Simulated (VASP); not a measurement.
A 63-atom supercell of C (diamond) starts with Si on the C site and a neighbouring C vacancy, in charge state -2. It is relaxed twice at fixed cell, once without spin polarisation (0 μB) and once with the total moment held at 2 μB. Method: PBE GGA, VASP's PBE PAW potentials (set 64) (plane waves; VASP). Numerical set-up: PREC = Normal, LREAL = Auto, ISYM = 0, NELECT = 254.0, EDIFF = 1E-5, 400 eV cut-off, 1×1×1 Γ-centred mesh, Gaussian smearing of 0.050 eV, potentials C Si.

The cell is charged, with a uniform compensating background. The supercell is sampled at Γ alone, which is coarse: total energies, pressure and levels can be off, energies of defects by several tenths of an eV.

Q: Which spin state lies lower, and by how much?

A: The state with 0 μB lies lower, by 2.85 eV. Its defect levels in the gap are all filled, so a moment of 2 μB takes lifting an electron from them into the conduction band. The difference is mostly the cost of that, not a splitting between two spin states of the same defect levels.

The cell is a supercell with a defect, built from C (diamond).
